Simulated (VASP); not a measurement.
All values below come from PBEsol GGA, VASP's PBE PAW potentials (set 64) (plane waves; VASP).

Input for VASP

INCAR:
```
SYSTEM = Be2B
PREC = Accurate; ENCUT = 400; LREAL = .FALSE.
LASPH = .TRUE.
EDIFF = 1E-6; NELM = 100; ALGO = Normal
ISMEAR = -1; SIGMA = 0.1
GGA = PS
IBRION = 2; NSW = 50; ISIF = 3
EDIFFG = -0.01
LWAVE = .FALSE.; LCHARG = .FALSE.
```

KPOINTS:
```
Automatic mesh
0
Gamma
8 8 8
0 0 0
```

**POSCAR**
```
Be2B
1.0
  0.0000000000   2.3350000000   2.3350000000
  2.3350000000   0.0000000000   2.3350000000
  2.3350000000   2.3350000000   0.0000000000
Be B
2 1
direct
  0.2500000000   0.2500000000   0.2500000000
  0.7500000000   0.7500000000   0.7500000000
  0.0000000000   0.0000000000   0.0000000000
```

POTCAR, in this order: Be B (PBE.64 set). Program: vasp_std.

Question: What will the output report for the number of irreducible k-points (NKPTS), largest plane-wave count, number of space-group operations, FFT grid (NGX, NGY, NGZ)?

Answer: 
| Item | Value |
|---|---|
| number of irreducible k-points (NKPTS) | 29 |
| largest plane-wave count | 477 |
| number of space-group operations | 48 |
| FFT grid (NGX, NGY, NGZ) | 24 × 24 × 24 |

The structure comes from a measured Be2B entry of the Crystallography Open Database, whose conditions weren't checked. This run relaxes it. Symmetry was kept, so distortions that lower it aren't found. The run is one of a series of settings (EDIFFG = -0.01, IBRION = 2, ISIF = 3, NSW = 50 against the base run), some of them coarse on purpose. The electron count is odd and the run is not spin-polarised, which forces a metal.
